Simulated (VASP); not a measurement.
Computed with PBE GGA, VASP's PBE PAW potentials (set 64) (plane waves; VASP).

VASP ran on this input.

### INCAR
```
ALGO = Normal
EDIFF = 1E-6
EDIFFG = -0.02
ENCUT = 500
GGA = PE
IBRION = 2
ISIF = 3
ISMEAR = 1
LASPH = T
LCHARG = F
LMAXMIX = 6
LREAL = F
LWAVE = F
NELM = 100
NSW = 40
PREC = Accurate
PSTRESS = 450
SIGMA = 0.1
SYSTEM = WS2
```

File POSCAR:
```
WS2
1.0
  1.4722756351  -2.5500558238   0.0000000000
  1.4722756351   2.5500558238   0.0000000000
  0.0000000000   0.0000000000  10.6907200262
W S
2 4
Direct
  0.3333330000   0.6666670000   0.2500000000
  0.6666670000   0.3333330000   0.7500000000
  0.3333330000   0.6666670000   0.8991268343
  0.6666670000   0.3333330000   0.3991268343
  0.6666670000   0.3333330000   0.1008731657
  0.3333330000   0.6666670000   0.6008731657
```

**KPOINTS**
```
Automatic
0
G
  12 12 3
```

POTCAR, in this order: W_sv S (PBE.64 set). Program: vasp_std.

Without a dispersion term in the relaxation, distances and binding between the weakly bound layers, chains or molecules are unreliable, and so is what depends on them. Unless said otherwise, spin-orbit coupling is left out, though it shifts the bands of the heavy elements here.

Task: What does the run give for the energy per atom (σ→0, without the pressure–volume term) and band gap (on the k-mesh)?

Result: 
```json
{
  "energy per atom (σ→0)": "-7376 meV/atom",
  "band gap (on the k-mesh)": "none (metal, semimetal or under 0.01 eV)"
}
```

File OSZICAR:
```
...
DAV:   5    -0.442646204112E+02    0.88919E-06   -0.18386E-06  1969   0.928E-03
   2 F= -.21702714E+02 E0= -.21702558E+02  d E =0.834575E-05
       N       E                     dE             d eps       ncg     rms          rms(c)
DAV:   1    -0.442564320552E+02    0.81892E-02   -0.51036E-03  2489   0.484E-01    0.152E-01
DAV:   2    -0.442564146550E+02    0.17400E-04   -0.30681E-04  2841   0.109E-01    0.567E-02
DAV:   3    -0.442564023726E+02    0.12282E-04   -0.30505E-05  2748   0.368E-02    0.121E-02
DAV:   4    -0.442564027191E+02   -0.34650E-06   -0.52112E-06  2543   0.151E-02
   3 F= -.21702769E+02 E0= -.21702618E+02  d E =-.464905E-04
```

The compound is WS2 in the 2H layered structure. This run relaxes it under an external pressure of 45 GPa, so F and E0 in OSZICAR's summary lines include the pressure–volume term, which the energy per atom leaves out. Symmetry was kept, so distortions that lower it aren't found.
